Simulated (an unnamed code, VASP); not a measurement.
# Au (Au(100)): VASP beside the unnamed code

Aim: how closely do two programs agree when they are given the same cell, functional and k mesh?

Main program and level: unnamed code; plane waves, with VASP 6.6.1 beside it; single point at PBEsol.

## (1) The structure

The cell holds 16 atoms: 16 Au. Cell: a = 5.772 Å, b = 5.772 Å, c = 21.122 Å, α = 90.0°, β = 90.0°, γ = 90.0°. It derives from Au. As first built, before any earlier steps moved the atoms: 4 layers of fcc Au, cut at this functional's lattice. Vacuum lies along c.

## (2) the unnamed code: single point, PBEsol

The unnamed code runs on its default PAW (the set named soft_2) files.

With cell and atoms fixed, the geometry can't cause a difference; cores, projectors, grids and the points listed under the comparison can.

Input file input.yaml:

```yaml
crystal:
  lattice:
    - [5.7719334496, 0.0, 0.0]
    - [0.0, 5.7719334496, 0.0]
    - [0.0, 0.0, 21.1220599242]
  atoms:
    - { symbol: Au, position: [0.25, 0.25, 0.355079] }
    - { symbol: Au, position: [0.75, 0.25, 0.355079] }
    - { symbol: Au, position: [0.25, 0.75, 0.355079] }
    - { symbol: Au, position: [0.75, 0.75, 0.355079] }
    - { symbol: Au, position: [0.0, 0.0, 0.451693] }
    - { symbol: Au, position: [0.5, 0.0, 0.451693] }
    - { symbol: Au, position: [0.0, 0.5, 0.451693] }
    - { symbol: Au, position: [0.5, 0.5, 0.451693] }
    - { symbol: Au, position: [0.25, 0.25, 0.5488952543] }
    - { symbol: Au, position: [0.75, 0.25, 0.5488952543] }
    - { symbol: Au, position: [0.25, 0.75, 0.5488952543] }
    - { symbol: Au, position: [0.75, 0.75, 0.5488952543] }
    - { symbol: Au, position: [0.0, 0.0, 0.6442559031] }
    - { symbol: Au, position: [0.5, 0.0, 0.6442559031] }
    - { symbol: Au, position: [0.0, 0.5, 0.6442559031] }
    - { symbol: Au, position: [0.5, 0.5, 0.6442559031] }
hamiltonian:
  xc: pbesol
  pseudopotentials: { kind: paw }
kpoints:
  mp_grid: { grid: [4, 4, 1] }
scf:
  occupations: { method: methfessel_paxton, width: 0.15 }
  n_extra_bands: 8
efield:
  axis: 3
  dipole_correction: true
  ramp_width: 0.04
output:
  forces: true
  eigenvalues: true
```

Started as:

```console
> dft run input.yaml --threads 4 --pin off --max-ram 9216MiB --backend cpu --events-out ev --progress --plain --runs-dir out
```

Numbers of over 12 decimals in the logs are rounded to 6 here.

Log:

```text
scf.n_extra_bands = 8 over 152 filled bands (N_el = 304.0): the run solves 160 bands
Engine: dft, aarch64-unknown-linux-gnu
Pseudopotentials: kind: paw
Pseudopotential: Au, paw, valence charge 19, recommended cutoff 420 eV (normal), Au.paw
Functional definition: PBEsol
  exchange = pbesol_x
  correlation = pbesol_c
Crystal: 16 atoms, lattice volume = 703.686 Å³
Basis set: ecut = 420 eV, 13851 PW (Γ), exchange–correlation on 80×80×288 points (8 copies of the dense FFT grid, shifted against one another)
Bands: 160, of which v1, the nominal top of the filled ones, is band 152 counted from 1 (151 counted from 0)
Symmetry: 32 space group operations
Space group: P4mm (ITA 99), of the structure as read, at distance tolerance 8.9e-5 Å
k-points: 6 of 16
Non-local potential: Au, projectors of the file, l = 0: 3, l = 1: 2, l = 2: 2, l = 3: 1
PAW form: soft (Blöchl's): semilocal exchange-correlation on the pseudo side does not see the compensation charge
PAW frozen core: Au, regenerated for the run's functional, and the local potential with it (the file was generated under x = pbe(κ = 0.804, μ = 0.219515), c = pbe(β = 0.066725))
PAW one-centre angular grid: Au, 590 points (default); XC on 64 Gauss nodes
Initial density: superposition of atomic densities (neutral atoms: chi_scale 0, normalization atom), corrected by the library's trained network
Initial wavefunctions: pseudopotential atomic-orbital guess
Functional: x = pbesol(κ = 0.804, μ = 0.123457), c = pbesol(β = 0.046)
SCF iter   1: F=—  HF=-208108.530970 eV  |F-HF|=—  |Δ(HF+E_count)|=         —  Δρ=6.05e-3  dr2=1.22e0  ethr=1.77e-3  p=0.001 e·Å  D=2.52e-4 V/Å  ΔV_dip=-0.01 eV  dr2_dipole=4.66e-5  V_vac-E_F(+/−)=4.79/4.79 eV  ⟨swp⟩=6.5  Hψ=3694  notcnv=0
efield: sawtooth ramp at fractional position 0.9797 (placed from the atoms, in the widest stretch of the axis that holds none; the zero of the levels goes with the place), width 0.0400; the density the first Hamiltonian is built on has a dipole p = 0.001 e·Å; the dipole correction subtracts the counter field D = 2.52e-4 V/Å, which shifts the + side's vacuum level by -0.01 eV against the − side's; the planar-averaged density in the ramp window peaks in size at 1.7e-5 e/Å³
preconditioner: auto → LDOS  [insulator: Δε(μ)=0.246 eV  Ē_g=5.367 eV  σ=0.150 eV  W_gap=0.52  n_scr=154 (ndim 8)  ℏωp=18.6 eV  f_vac=0.555  D(μ)=8.31/eV (n_scr^D=36)  ε∞_Penn≈13.0  β→1.0]
SCF iter   2: F=—  HF=-208108.484717 eV  |F-HF|=—  |Δ(HF+E_count)|=   4.63e-2  S|Δr|=    0.00e0  Δρ=4.52e-3  dr2=1.46e-1  ethr=4.01e-4  p=0.002 e·Å  D=3.96e-4 V/Å  ΔV_dip=-0.01 eV  dr2_dipole=3.26e-5  V_vac-E_F(+/−)=5.03/5.04 eV  ⟨swp⟩=2.2  Hψ=1804  notcnv=0
SCF iter   3: F=—  HF=-208108.452943 eV  |F-HF|=—  |Δ(HF+E_count)|=   3.18e-2  S|Δr|=    0.00e0  Δρ=1.59e-3  dr2=5.94e-2  ethr=4.81e-5  p=0.002 e·Å  D=5.06e-4 V/Å  ΔV_dip=-0.01 eV  dr2_dipole=1.81e-5  V_vac-E_F(+/−)=5.02/5.03 eV  ⟨swp⟩=2.0  Hψ=1601  notcnv=0
SCF iter   4: F=—  HF=-208108.446278 eV  |F-HF|=—  |Δ(HF+E_count)|=   6.66e-3  S|Δr|=    0.00e0  Δρ=7.94e-4  dr2=1.38e-2  ethr=1.96e-5  p=0.002 e·Å  D=4.47e-4 V/Å  ΔV_dip=-0.01 eV  dr2_dipole=2.79e-6  V_vac-E_F(+/−)=5.05/5.06 eV  ⟨swp⟩=2.2  Hψ=1483  notcnv=0
SCF iter   5: F=—  HF=-208108.444416 eV  |F-HF|=—  |Δ(HF+E_count)|=   1.86e-3  S|Δr|=    0.00e0  Δρ=1.81e-4  dr2=9.15e-4  ethr=4.56e-6  p=0.002 e·Å  D=4.60e-4 V/Å  ΔV_dip=-0.01 eV  dr2_dipole=2.60e-6  V_vac-E_F(+/−)=5.07/5.08 eV  ⟨swp⟩=2.2  Hψ=1356  notcnv=0
SCF iter   6: F=—  HF=-208108.444381 eV  |F-HF|=—  |Δ(HF+E_count)|=   3.47e-5  S|Δr|=    0.00e0  Δρ=3.66e-5  dr2=1.96e-5  ethr=3.01e-7  p=0.002 e·Å  D=4.39e-4 V/Å  ΔV_dip=-0.01 eV  dr2_dipole=4.06e-7  V_vac-E_F(+/−)=5.08/5.09 eV  ⟨swp⟩=2.2  Hψ=1550  notcnv=0
SCF iter   7: F=—  HF=-208108.444032 eV  |F-HF|=—  |Δ(HF+E_count)|=   3.49e-4  S|Δr|=    0.00e0  Δρ=1.49e-5  dr2=2.04e-6  ethr=6.46e-9  p=0.002 e·Å  D=4.31e-4 V/Å  ΔV_dip=-0.01 eV  dr2_dipole=6.92e-8  V_vac-E_F(+/−)=5.08/5.09 eV  ⟨swp⟩=2.7  Hψ=1897  notcnv=0
SCF iter   8: F=—  HF=-208108.444033 eV  |F-HF|=—  |Δ(HF+E_count)|=   6.95e-7  S|Δr|=    0.00e0  Δρ=5.61e-6  dr2=6.97e-7  ethr=6.70e-10  p=0.002 e·Å  D=4.24e-4 V/Å  ΔV_dip=-0.01 eV  dr2_dipole=1.10e-8  V_vac-E_F(+/−)=5.08/5.09 eV  ⟨swp⟩=3.0  Hψ=1952  notcnv=0
SCF iter   9: F=-208108.444033 eV  HF=-208108.444033 eV  |F-HF|=1.85e-8  |Δ(HF+E_count)|=   1.64e-7  S|Δr|=    0.00e0  Δρ=1.93e-6  dr2=7.52e-8  ethr=3.29e-11  p=0.002 e·Å  D=4.22e-4 V/Å  ΔV_dip=-0.01 eV  dr2_dipole=2.23e-9  V_vac-E_F(+/−)=5.08/5.09 eV  ⟨swp⟩=8.0  Hψ=4450  notcnv=0
SCF 1 converged in 9 iterations: F = -208108.444033 eV  dr2 = 7.52e-8
  greatest PAW one-centre occupation: 1.001 electrons in one spin orbital (limit 2), on the Au atom at site 7 (counted from 0), in its partial waves of l = 0
SCF converged after 9 iterations
Stability not checked: this state was not tested for a lower state beside it, because cold or Methfessel-Paxton smearing, or corrected tetrahedra, fill the levels in a way that the test cannot read (fill_not_monotonic; see scf.lower_state_search)
Free energy (F): -208108.444033 eV
Harris-Foulkes:  -208108.444033 eV  (|F-HF|=1.85e-8)
Internal energy: -208108.422967 eV  (E = F + TS)
E sigma→0 (E₀):  -208108.438767 eV
Entropy (-TS):   -0.021067 eV (-1.317 meV/atom)
Fermi energy:    4.794118 eV
Step filling:    the computed levels leave a gap of 0.0283 eV = 0.2 smearing widths at the electron count; against every level under it full and every level over it empty, smearing changes F+E_penalty+E_count by -14.177 meV and its σ→0 estimate by -8.910 meV
Dipole field:    D = 0.000388 V/Å  (p = 0.001508 e·Å, saw-weighted, corrected)
Work function:   Φ+ = 5.0844 eV   Φ− = 5.0925 eV
Levels:          The Fermi level and band energies are counted from a zero that moves with the ramp; work functions are not
--- Per-component energies (eV) ---
  E_band       = -8055.267586
  E_kinetic    = 9666.196962
  E_local      = -369341.465263  (includes V_loc(G=0)·N_el)
  E_nonlocal   = 1245.436381
  E_hartree    = 180288.051256
  E_xc         = -3613.429681
  E_vxc        = -4377.426031  (∫ρ·V_xc dr)
  E_paw        = -153054.808534  (= ΣΔE_a)
  E_vpaw       = -5824.280219  (= ΣTr[D̂ρ^β])
  E_aug_tail   = 0.022890  (compensation charges beyond the density's cutoff)
  E_efield     = 0.000000  (sawtooth field / dipole correction)
  E_vefield    = -0.000780  (∫n·V_field dr)
  E_ewald      = 126696.621358
  E_core_change = 4.951665  (= ΣΔE_core)
  E_smearing   = -0.021067  (= −TS)
  E_closure    = -0.000000  (closes the sum)
  Σ components = -208108.444033   (vs F -208108.444033, Δ=0.00e0)
--- Forces (eV/Å), atoms counted from 1 ---
  atom   1  Au     0.00000000    -0.00000000     0.13384132
  atom   2  Au     0.00000000     0.00000000     0.13384132
  atom   3  Au     0.00000000     0.00000000     0.13384132
  atom   4  Au     0.00000000     0.00000000     0.13384132
  atom   5  Au    -0.00000000     0.00000000    -0.11278323
  atom   6  Au    -0.00000000    -0.00000000    -0.11278323
  atom   7  Au    -0.00000000     0.00000000    -0.11278323
  atom   8  Au    -0.00000000     0.00000000    -0.11278323
  atom   9  Au     0.00000000    -0.00000000     0.00347332
  atom  10  Au     0.00000000    -0.00000000     0.00347332
  atom  11  Au     0.00000000    -0.00000000     0.00347332
  atom  12  Au     0.00000000    -0.00000000     0.00347332
  atom  13  Au    -0.00000000     0.00000000    -0.02453188
  atom  14  Au    -0.00000000    -0.00000000    -0.02453188
  atom  15  Au    -0.00000000    -0.00000000    -0.02453188
  atom  16  Au    -0.00000000    -0.00000000    -0.02453188
  max |Σ_I F_I| component: 1.86e-6 eV/Å
--- Band table (eV; the first three rows and the last of 6) ---
  k-point 0: bands = [... 148 lower, 4.5028, 4.5028, 4.5092, 4.5092, 4.8074, 4.8074, 4.8263, 4.8263, ... 4 higher]
  k-point 1: bands = [... 148 lower, 3.1689, 4.5952, 4.8546, 4.8555, 4.8879, 5.5008, 5.5055, 6.2011, ... 4 higher]
  k-point 2: bands = [... 148 lower, 3.4860, 3.4860, 5.4373, 5.4373, 5.4388, 5.4388, 6.0530, 6.0530, ... 4 higher]
  k-point 5: bands = [... 148 lower, 3.2821, 3.2821, 3.2821, 3.2821, 4.8656, 4.8656, 4.8656, 4.8656, ... 4 higher]
```

It took 17 s on 4 threads of Arm Neoverse V1, shared host; peak memory 2.2 GiB; 65 s of CPU time.

The column dr2 measures how far the density is from self-consistency, as an energy; F and HF (Harris–Foulkes) agree once it is small.

(Part 1 of 2 ends here.)

[Lines on the potential files, build, host, timing and source positions are cut from VASP's logs without a mark.]

[Logs are printed without paths, hosts, clocks, repeated set-up lines and the standing remarks that a program may print on its own settings, such as how far it seeks lower states.]

[Hosts, paths, dates, database ids (printed as entryN), source tags and the programs' standing remarks are cut or masked in the printed files.]
